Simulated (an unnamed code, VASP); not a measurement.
# Cross-check of AlN between VASP and the unnamed code

Wanted: the spread between two codes on one cell, functional and k mesh. The cell is taken from a series of runs on this material, whose earlier steps may have relaxed, scaled, displaced or heated it; both programs get it as it stands.

Calculated with the unnamed code; plane waves, with VASP 6.6.1 beside it; PBE.

**1. The structure**

The cell holds 4 atoms: 2 Al and 2 N. Cell: a = 3.133 Å, b = 3.133 Å, c = 28.700 Å, α = 90.0°, β = 90.0°, γ = 120.0°. Vacuum lies along c.

Coordinates:

```xyz
4
Lattice="3.1334 0.0000 0.0000 -1.5667 2.7136 0.0000 0.0000 0.0000 28.7000" Properties=species:S:1:pos:R:3
Al    0.0000    1.8091   13.0161
Al    1.5667    0.9045   15.6404
N     1.5667    0.9045   12.9809
N     3.1334    0.0000   15.7191
```

**2. VASP: single point, PBE, pair 1**

A single point takes one fixed geometry, so differences don't come from the geometry; what else differs is listed under the comparison.

Lines of VASP's logs that name or quote its potential files are left out.

INCAR

```
SYSTEM = AlN
PREC = Accurate
ENCUT = 520
EDIFF = 1E-06
NELM = 120
ISMEAR = 0
SIGMA = 0.01
LREAL = .FALSE.
ALGO = Normal
GGA = PE
NBANDS = 14
LORBIT = 11
LWAVE = .FALSE.
LCHARG = .FALSE.
ISIF = 2
LDIPOL = .TRUE.
IDIPOL = 3
DIPOL = 0.5 0.5 0.5
LVHAR = .TRUE.
LASPH = .TRUE.
GGA_COMPAT = .FALSE.
EFERMI = MIDGAP
NELMDL = -8
```

POSCAR

```
AlN
1.0
    3.1334358413      0.0000000000      0.0000000000
   -1.5667179207      2.7136350397      0.0000000000
    0.0000000000      0.0000000000     28.7000000000
Al N
2 2
Direct
    0.3333333333      0.6666666667      0.4535236437
    0.6666666666      0.3333333334      0.5449630807
    0.6666666666      0.3333333334      0.4522957328
    1.0000000000      0.0000000000      0.5477042672
```

KPOINTS

```
Automatic mesh
0
Gamma
12 12 1
0 0 0
```

The projector-augmented-wave data sets are Al and N (PBE family, release 64).

On the command line:

```console
$ mpirun -np 1 vasp_std
```

Numbers of over 12 decimals in the logs are rounded to 6 here.

Log:

```text
[banner, memory and clock lines left out]
running    1 mpi-ranks, on    1 nodes
 distrk:  each k-point on    1 cores,    1 groups
 distr:  one band on    1 cores,    1 groups

 POSCAR found type information on POSCAR AlN
 POSCAR found :  2 types and       4 ions
 LDA part: xc-table for (Slater+PW92), standard interpolation
 POSCAR, INCAR and KPOINTS ok, starting setup
 FFT: planning ... GRIDC
 FFT: planning ... GRID_SOFT
 FFT: planning ... GRID
 WAVECAR not read
 entering main loop
       N       E                     dE             d eps       ncg     rms          rms(c)
DAV:   1     0.134140301102E+03    0.13414E+03   -0.51277E+03   532   0.795E+02
DAV:   2    -0.894719279191E+01   -0.14309E+03   -0.13003E+03   956   0.175E+02
DAV:   3    -0.336706851152E+02   -0.24723E+02   -0.24447E+02   712   0.905E+01
DAV:   4    -0.344381219190E+02   -0.76744E+00   -0.76663E+00   688   0.222E+01
DAV:   5    -0.344501246398E+02   -0.12003E-01   -0.12000E-01   724   0.247E+00
DAV:   6    -0.344504855358E+02   -0.36090E-03   -0.36089E-03   720   0.493E-01
DAV:   7    -0.344505007060E+02   -0.15170E-04   -0.15170E-04   732   0.943E-02
DAV:   8    -0.344505015213E+02   -0.81522E-06   -0.81521E-06   788   0.213E-02    0.135E+01
DAV:   9    -0.280237115119E+02    0.64268E+01   -0.19114E+01   730   0.309E+01    0.479E+00
DAV:  10    -0.280278513412E+02   -0.41398E-02   -0.17281E+00   754   0.694E+00    0.330E+00
DAV:  11    -0.279073140433E+02    0.12054E+00   -0.21481E-01   736   0.361E+00    0.803E-01
DAV:  12    -0.278658691836E+02    0.41445E-01   -0.43742E-02   736   0.154E+00    0.327E-01
DAV:  13    -0.278608136727E+02    0.50555E-02   -0.95815E-03   712   0.623E-01    0.211E-01
DAV:  14    -0.278529775332E+02    0.78361E-02   -0.62317E-03   712   0.506E-01    0.885E-02
[...]
DAV:  20    -0.278550974742E+02   -0.23412E-03   -0.16375E-05   652   0.160E-02    0.448E-03
DAV:  21    -0.278551929093E+02   -0.95435E-04   -0.72047E-06   640   0.956E-03    0.259E-03
DAV:  22    -0.278552746886E+02   -0.81779E-04   -0.68778E-06   644   0.791E-03    0.160E-03
DAV:  23    -0.278553097998E+02   -0.35111E-04   -0.22041E-06   610   0.472E-03    0.103E-03
DAV:  24    -0.278553281235E+02   -0.18324E-04   -0.50424E-07   586   0.279E-03    0.490E-04
DAV:  25    -0.278553328743E+02   -0.47507E-05   -0.82755E-08   518   0.134E-03    0.198E-04
DAV:  26    -0.278553351682E+02   -0.22939E-05   -0.55002E-08   524   0.826E-04    0.176E-04
DAV:  27    -0.278553355127E+02   -0.34449E-06   -0.10968E-08   572   0.462E-04
   1 F= -.27855336E+02 E0= -.27855336E+02  d E =0.000000E+00
```

Hardware: 1 MPI rank of Intel Xeon Platinum 8488C (Sapphire Rapids), shared host.

Parts of OUTCAR (step 2):

```text
ion  position               nearest neighbor table
   1  0.333  0.667  0.454-   3 1.81   3 1.81   3 1.81   2 3.19   2 3.19   2 3.19
   2  0.667  0.333  0.545-   4 1.81   4 1.81   4 1.81   1 3.19   1 3.19   1 3.19
   3  0.667  0.333  0.452-   1 1.81   1 1.81   1 1.81
   4  0.000  0.000  0.548-   2 1.81   2 1.81   2 1.81

  LATTYP: Found a hexagonal cell.
 ALAT       =     3.1334358413
 C/A-ratio  =     9.1592748196

 Subroutine GETGRP returns: Found  6 space group operations
 (whereof  6 operations were pure point group operations)

The static configuration has the point symmetry C_3v.

 Found     19 irreducible k-points:

   k-points           NKPTS =     19   k-points in BZ     NKDIM =     19   number of bands    NBANDS=     14

   dimension x,y,z NGX =    24 NGY =   24 NGZ =  216
   dimension x,y,z NGXF=    48 NGYF=   48 NGZF=  432

   ENCUT  =  520.0 eV  38.22 Ry    6.18 a.u.   5.83  5.83 53.36*2*pi/ulx,y,z

   NELECT =      16.0000    total number of electrons

 k-points in reciprocal lattice and weights: Automatic mesh
   0.00000000  0.00000000  0.00000000       0.007
   0.08333333  0.00000000  0.00000000       0.042
   0.16666667  0.00000000  0.00000000       0.042
   0.25000000  0.00000000  0.00000000       0.042
   0.33333333  0.00000000  0.00000000       0.042
   0.41666667  0.00000000  0.00000000       0.042
   0.50000000  0.00000000  0.00000000       0.021
   0.08333333  0.08333333  0.00000000       0.042
   0.16666667  0.08333333  0.00000000       0.083
[...]
0.33333333  0.25000000  0.00000000       0.083
   0.33333333  0.33333333  0.00000000       0.014

 dipolmoment           0.000000      0.000000      0.044518 electrons x Angstroem

 average (electrostatic) potential at core
       1 -81.9501       2 -81.1829       3 -69.9456       4 -69.2136

 E-fermi :  -2.0082

 k-point     1 :       0.0000    0.0000    0.0000
  band No.  band energies     occupation
    ...
      4      -4.7472      2.00000
      5      -4.7472      2.00000
      6      -4.4709      2.00000
      7      -3.9892      2.00000
      8      -3.9892      2.00000
      9      -0.6827      0.00000
     10       1.0534      0.00000
     11       1.6798      0.00000
     12       2.0544      0.00000
     13       2.4479      0.00000
    ...

 k-point     2 :       0.0833    0.0000    0.0000
  band No.  band energies     occupation
    ...
      4      -5.1798      2.00000
      5      -4.8081      2.00000
      6      -4.4602      2.00000
      7      -4.2101      2.00000
      8      -4.0422      2.00000
      9      -0.3870      0.00000
     10       1.1932      0.00000
     11       1.8228      0.00000
     12       2.2041      0.00000
     13       2.5899      0.00000
    ...

 k-point     3 :       0.1667    0.0000    0.0000
  band No.  band energies     occupation
    ...
      4      -6.0430      2.00000
      5      -5.2064      2.00000
      6      -4.9676      2.00000
      7      -4.1818      2.00000
      8      -4.0392      2.00000
      9       0.2446      0.00000
     10       1.5503      0.00000
     11       2.2277      0.00000
     12       2.5939      0.00000
     13       2.9681      0.00000
    ...

  Total        0.6109989      0.6109989      0.2293049     -0.0000000      0.0000000      0.0000000
  in kB        4.0114086      4.0114086      1.5054617     -0.0000000      0.0000000      0.0000000
  external PRESSURE =       3.1760930 kB  Pullay stress =       0.0000000 kB

  energy-cutoff  :      520.00
  volume of cell :      244.04
      direct lattice vectors                 reciprocal lattice vectors
     3.133435841  0.000000000  0.000000000     0.319138495  0.184254696  0.000000000
    -1.566717921  2.713635040  0.000000000     0.000000000  0.368509393  0.000000000
     0.000000000  0.000000000 28.700000000     0.000000000  0.000000000  0.034843206

 POSITION                                       TOTAL-FORCE (eV/Angst)
 -----------------------------------------------------------------------------------
     -0.00000      1.80909     13.01613        -0.000000      0.000000     -0.058385
      1.56672      0.90455     15.64044        -0.000000      0.000000      0.059161
      1.56672      0.90455     12.98089         0.000000     -0.000000     -0.036195
      0.00000      0.00000     15.71911         0.000000     -0.000000      0.035418
 -----------------------------------------------------------------------------------
    total drift:                               -0.000001      0.000000     -0.000001

  FREE ENERGIE OF THE ION-ELECTRON SYSTEM (eV)
  ---------------------------------------------------
  free  energy   TOTEN  =       -27.8553355127 eV

  energy  without entropy=      -27.8553355127  energy(sigma->0) =      -27.85533551

 vacuum level on the upper side and lower side of the slab         2.482         1.534

 total charge
# of ion       s       p       d       tot
------------------------------------------
    1        0.391   0.438   0.000   0.829
    2        0.385   0.442   0.000   0.827
    3        1.231   2.608   0.000   3.839
    4        1.231   2.601   0.000   3.832
--------------------------------------------------
tot          3.238   6.089   0.000   9.327

[... 3 further parts left out ...]
```

**3. The unnamed code: single point, PBE, pair 1**

The unnamed code runs on its PAW soft_1 files.

The same cell, functional and mesh now go to the unnamed code, which takes its cutoff from its data sets.

input.yaml

```yaml
crystal:
  lattice:
    - [3.1334358413, 0.0, 0.0]
    - [-1.5667179207, 2.7136350397, 0.0]
    - [0.0, 0.0, 28.7]
  atoms:
    - { symbol: Al, position: [0.3333333333, 0.6666666667, 0.4535236437] }
    - { symbol: "N", position: [0.6666666667, 0.3333333333, 0.4522957328] }
    - { symbol: Al, position: [0.6666666667, 0.3333333333, 0.5449630807] }
    - { symbol: "N", position: [0.0, 0.0, 0.5477042672] }
  periodic: [true, true, false]
kpoints:
  mp_grid: { grid: [12, 12, 1] }
hamiltonian:
  xc: pbe
  pseudopotentials: { kind: paw, paw: { folder: soft_1 } }
scf:
  occupations: { method: fixed }
  n_extra_bands: 5
output:
  eigenvalues: true
  band_densities: [{ e_range: [-0.08, 0] }, { e_range: [2.59, 2.72] }]
  volumetric_format: npy
```

On the command line:

```console
$ dft run input.yaml --threads 4 --pin off --max-ram 17510MiB --backend cpu --events-out ev --progress --plain --runs-dir out
```

Log:

```text
scf.n_extra_bands = 5 over 8 filled bands (N_el = 16.0): the run solves 13 bands
Engine: dft, aarch64-unknown-linux-gnu
Pseudopotentials: kind: paw
Pseudopotential: Al, paw, valence charge 3, recommended cutoff 420 eV (normal), soft_1/Al.paw
Pseudopotential: N, paw, valence charge 5, recommended cutoff 420 eV (normal), soft_1/N.paw
Functional definition: PBE
  parameter kappa = 0.804
  parameter beta = 0.066725
  exchange = pbe_x(kappa = kappa, mu = beta*pi^2/3)
  correlation = pbe_c(beta = beta)
Crystal: 4 atoms, lattice volume = 244.036 Å³
Basis set: ecut = 420 eV, 4727 PW (Γ)
Bands: 13, of which v1, the nominal top of the filled ones, is band 8 counted from 1 (7 counted from 0)
Symmetry: 6 space group operations
Space group: P3m1 (ITA 156), of the structure as read, at distance tolerance 6.2e-5 Å
k-points: 19 of 144 (time reversal used)
Non-local potential: Al, projectors of the file, l = 0: 2, l = 1: 2, l = 2: 1
Non-local potential: N, projectors of the file, l = 0: 2, l = 1: 2, l = 2: 1
PAW form: soft (Blöchl's): semilocal exchange-correlation on the pseudo side does not see the compensation charge
PAW one-centre angular grid: Al, 110 points (default); XC on 64 Gauss nodes
PAW one-centre angular grid: N, 110 points (default); XC on 64 Gauss nodes
Initial density: superposition of atomic densities (neutral atoms: chi_scale 0, normalization atom)
Initial wavefunctions: pseudopotential atomic-orbital guess
Functional: x = pbe(κ = 0.804, μ = 0.219515), c = pbe(β = 0.066725)
SCF iter   1: F=—  HF=-1853.142198 eV  |F-HF|=—  |Δ(HF+E_count)|=         —  Δρ=8.18e-2  dr2=2.17e1  ethr=3.10e-3  ⟨swp⟩=7.0  Hψ=1769  notcnv=0  defer=57
preconditioner: auto → none  [insulator: Δε(μ)=5.210 eV  Ē_g=14.159 eV  n_scr=14 (ndim 8)  ℏωp=9.5 eV  f_vac=0.719  ε∞_Penn≈1.5]
SCF iter   2: F=—  HF=-1848.060194 eV  |F-HF|=—  |Δ(HF+E_count)|=    5.08e0  Δρ=5.31e-2  dr2=5.40e0  ethr=3.10e-3  ⟨swp⟩=5.9  Hψ=1096  notcnv=0  defer=55
SCF iter   3: F=—  HF=-1846.705199 eV  |F-HF|=—  |Δ(HF+E_count)|=    1.35e0  Δρ=1.30e-2  dr2=5.09e-1  ethr=3.10e-3  ⟨swp⟩=3.9  Hψ=787  notcnv=0  defer=56
SCF iter   4: F=—  HF=-1846.715471 eV  |F-HF|=—  |Δ(HF+E_count)|=   1.03e-2  Δρ=8.41e-3  dr2=6.62e-1  ethr=3.10e-3  ⟨swp⟩=3.5  Hψ=611  notcnv=0  defer=57
SCF iter   5: F=—  HF=-1846.624157 eV  |F-HF|=—  |Δ(HF+E_count)|=   9.13e-2  Δρ=2.67e-3  dr2=1.30e-1  ethr=3.10e-3  ⟨swp⟩=1.7  Hψ=428  notcnv=0  defer=54
SCF iter   6: F=—  HF=-1846.600746 eV  |F-HF|=—  |Δ(HF+E_count)|=   2.34e-2  Δρ=1.09e-3  dr2=2.24e-2  ethr=8.13e-4  ⟨swp⟩=3.0  Hψ=385  notcnv=0  defer=57
SCF iter   7: F=—  HF=-1846.598993 eV  |F-HF|=—  |Δ(HF+E_count)|=   1.75e-3  Δρ=7.51e-4  dr2=3.52e-3  ethr=1.40e-4  ⟨swp⟩=3.2  Hψ=616  notcnv=0  defer=57
SCF iter   8: F=—  HF=-1846.598354 eV  |F-HF|=—  |Δ(HF+E_count)|=   6.39e-4  Δρ=2.77e-4  dr2=8.78e-4  ethr=2.20e-5  ⟨swp⟩=3.2  Hψ=420  notcnv=0  defer=57
SCF iter   9: F=—  HF=-1846.598187 eV  |F-HF|=—  |Δ(HF+E_count)|=   1.67e-4  Δρ=4.70e-5  dr2=1.14e-5  ethr=5.49e-6  ⟨swp⟩=3.7  Hψ=496  notcnv=0  defer=57
SCF iter  10: F=—  HF=-1846.598188 eV  |F-HF|=—  |Δ(HF+E_count)|=   1.15e-6  Δρ=1.10e-5  dr2=4.09e-7  ethr=7.13e-8  ⟨swp⟩=2.7  Hψ=454  notcnv=0  defer=57
SCF iter  11: F=-1846.598188 eV  HF=-1846.598188 eV  |F-HF|=1.11e-8  |Δ(HF+E_count)|=   9.21e-9  Δρ=2.95e-6  dr2=2.26e-8  ethr=6.25e-10  ⟨swp⟩=15.4  Hψ=2067  notcnv=0
SCF 1 converged in 11 iterations: F = -1846.598188 eV  dr2 = 2.26e-8
  greatest PAW one-centre occupation: 0.793 electrons in one spin orbital (limit 2), on the N atom at site 1 (counted from 0), in its partial waves of l = 0
SCF converged after 11 iterations
Free energy (F): -1846.598188 eV
Harris-Foulkes:  -1846.598188 eV  (|F-HF|=1.11e-8)
Internal energy: -1846.598188 eV  (E = F + TS)
E sigma→0 (E₀):  -1846.598188 eV
Fermi energy:    -5.342585 eV
--- Per-component energies (eV) ---
  E_band       = -166.770626
  E_kinetic    = 307.757342
  E_local      = -15529.547809  (includes V_loc(G=0)·N_el)
  E_nonlocal   = 90.102992
  E_hartree    = 7611.760476
  E_xc         = -195.575644
  E_vxc        = -210.431792  (∫ρ·V_xc dr)
  E_paw        = -1195.720252  (= ΣΔE_a)
  E_vpaw       = -48.177618  (= ΣTr[D̂ρ^β])
  E_aug_tail   = 0.001742  (compensation charges beyond the density's cutoff)
  E_ewald      = 7064.622965
  E_smearing   = -0.000000  (= −TS)
  E_closure    = 0.000000  (closes the sum)
  Σ components = -1846.598188   (vs F -1846.598188, Δ=0.00e0)
--- Band table (eV; the first three rows and the last of 19) ---
  k-point 0: bands = [... 4 lower, -6.7532, -6.4758, -5.9961, -5.9961, -2.6947, -0.9547 (-0.9576°), -0.2198, 0.3667, ... 1 higher]
  k-point 1: bands = [... 4 lower, -6.8137, -6.4658, -6.2162, -6.0487, -2.3985, -0.8148 (-0.8174°), -0.0716, 0.5031, ... 1 higher]
  k-point 2: bands = [... 4 lower, -7.2111, -6.9723, -6.1875, -6.0451, -1.7657 (-1.7657°), -0.4570 (-0.4585°), 0.3219, 0.8403, ... 1 higher]
  k-point 18: bands = [... 4 lower, -9.2715, -8.8078, -6.2683, -5.3488, -0.6420, 1.4498, 1.7827, 2.7754, ... 1 higher]
  ° read free of the cell's end (the report's vacuum.weakly_bound_levels)
--- Band densities, each state counted as filled ---
  window                                       electrons  max residual (eV)  cut levels
  e_range: [-0.08, 0]                           0.527778             8.4e-5           0
  e_range: [2.59, 2.72]                         0.013889             1.9e-4           0
```

Elapsed: 2.7 s, on 4 threads of Arm Neoverse V1, shared host; peak memory 0.44 GiB.

**4. Differences**

Known differences besides the potentials themselves: fixed occupations in the unnamed code, narrow Gaussian smearing in VASP; the unnamed code cuts the interaction across the vacuum, VASP repeats the sheet with a dipole correction (LDIPOL); the cutoff is 420 eV in the unnamed code and 520 eV in VASP. Total energies have different zeros and are not compared.

The two programs side by side:

| quantity | unnamed code | VASP | difference |
| --- | --- | --- | --- |
| gap on the k mesh (eV) | 2.648 | 2.651 | -0.003 |

A gap on the mesh is an upper bound, since the band edges may lie between its points. Where the cell holds vacuum, a pressure given here is an average over it and none of the material.

**5. The unnamed code: single point, PBE, pair 2**

With cell and atoms fixed, the geometry can't cause a difference; cores, projectors, grids and the points listed under the comparison can.

The cell is taken from a series of runs on this material, whose earlier steps may have relaxed, scaled, displaced or heated it; both programs get it as it stands.

input.yaml, the sections that differ from step 3:

```yaml
crystal:
  lattice:
    - [3.1192292217, 0.0, 0.0]
    - [-1.5596146108, 2.7013317462, 0.0]
    - [0.0, 0.0, 30.4]
  atoms:
    - { symbol: Al, position: [0.3333333333, 0.6666666667, 0.4410943221] }
    - { symbol: "N", position: [0.6666666667, 0.3333333333, 0.4407651206] }
    - { symbol: Al, position: [0.3333333333, 0.6666666667, 0.5589056779] }
    - { symbol: "N", position: [0.0, 0.0, 0.5592348794] }
  periodic: [true, true, false]
output:
  eigenvalues: true
  band_densities: [{ e_range: [-0.08, 0] }, { e_range: [2.46, 2.59] }]
  volumetric_format: npy
# kpoints, hamiltonian, scf: as in step 3
```

Log:

```text
[...]
Crystal: 4 atoms, lattice volume = 256.153 Å³
Basis set: ecut = 420 eV, 4973 PW (Γ)
Bands: 13, of which v1, the nominal top of the filled ones, is band 8 counted from 1 (7 counted from 0)
Symmetry: 12 space group operations
[...]
k-points: 19 of 144
[...]
k-point 18: bands = [... 4 lower, -8.9815, -8.9815, -5.3903, -5.3903, -0.5852, 1.5024, 2.3527, 2.9321, ... 1 higher]
  ° read free of the cell's end (the report's vacuum.weakly_bound_levels)
--- Band densities, each state counted as filled ---
  window                                       electrons  max residual (eV)  cut levels
  e_range: [-0.08, 0]                           0.222222             7.9e-5           0
  e_range: [2.46, 2.59]                         0.013889             2.7e-4           0
[key lines of the parts left out:]
SCF converged after 9 iterations
Free energy (F): -1846.461868 eV
Fermi energy:    -5.384104 eV
```

It took 1.9 s on 4 threads of Arm Neoverse V1, shared host; peak memory 0.48 GiB.

**6. VASP: single point, PBE, pair 2**

The same cell, functional and mesh now go to VASP, with its own data sets.

INCAR is that of step 2.

POSCAR

```
AlN
1.0
    3.1192292217      0.0000000000      0.0000000000
   -1.5596146108      2.7013317462      0.0000000000
    0.0000000000      0.0000000000     30.4000000000
Al N
2 2
Direct
    0.3333333333      0.6666666667      0.4410943221
    0.3333333333      0.6666666667      0.5589056779
    0.6666666666      0.3333333334      0.4407651206
    1.0000000000      0.0000000000      0.5592348794
```

KPOINTS is that of step 2.

On the command line:

```console
$ mpirun -np 1 vasp_std
```

Log:

```text
[... set-up lines as in an earlier step ...]
 entering main loop
       N       E                     dE             d eps       ncg     rms          rms(c)
DAV:   1     0.127757252142E+03    0.12776E+03   -0.50094E+03   532   0.782E+02
DAV:   2    -0.794771778890E+01   -0.13570E+03   -0.12426E+03   906   0.168E+02
DAV:   3    -0.342085945048E+02   -0.26261E+02   -0.25970E+02   718   0.917E+01
DAV:   4    -0.351263505138E+02   -0.91776E+00   -0.91677E+00   682   0.238E+01
[...]
DAV:  24    -0.277192356681E+02   -0.30767E-05   -0.12226E-07   542   0.223E-03    0.401E-04
DAV:  25    -0.277192384730E+02   -0.28049E-05   -0.54630E-08   476   0.132E-03    0.259E-04
DAV:  26    -0.277192391299E+02   -0.65685E-06   -0.11750E-08   512   0.696E-04
   1 F= -.27719239E+02 E0= -.27719239E+02  d E =0.000000E+00
```

Hardware: 1 MPI rank of Intel Xeon Platinum 8488C (Sapphire Rapids), shared host.

(Part 1 of 2 ends here.)

[Lines on the potential files, build, host, timing and source positions are cut from VASP's logs without a mark.]

[Logs are printed without paths, hosts, clocks, repeated set-up lines and the standing remarks that a program may print on its own settings, such as how far it seeks lower states.]

[Hosts, paths, dates, database ids (printed as entryN), source tags and the programs' standing remarks are cut or masked in the printed files.]

[VASP runs that did not converge can be left out without a line of their own.]
